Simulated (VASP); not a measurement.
Consider the following.

```xyz
3
Lattice="1.8201 -3.1526 0.0000 1.8201 3.1526 0.0000 0.0000 0.0000 6.0985" Properties=species:S:1:pos:R:3 pbc="T T T"
Hf     0.0000     0.0000     0.0000
S      1.8201     1.0509     1.4288
S      1.8201    -1.0509     4.6697
```

All values below come from r2SCAN meta-GGA, VASP's PBE PAW potentials (set 64) (plane waves; VASP). Run with 400 eV cut-off, 8×8×4 Γ-centred mesh, tetrahedra with Blöchl corrections, potentials Hf_pv S.

The cores are frozen, which limits the accuracy of field gradients.

**Question.** Give the principal components of the electric field gradient (V/Å²) and the asymmetry η at each nucleus.

**Answer.** 
```json
[
 {"atom": "Hf1", "Vxx": "6.8", "Vyy": "6.8", "Vzz": "-13.6", "η": "0.00"},
 {"atom": "S2", "Vxx": "2.4", "Vyy": "2.4", "Vzz": "-4.9", "η": "0.00"},
 {"atom": "S3", "Vxx": "2.4", "Vyy": "2.4", "Vzz": "-4.9", "η": "0.00"}
]
```

The compound is HfS2 in the 1T layered structure. It was relaxed first.
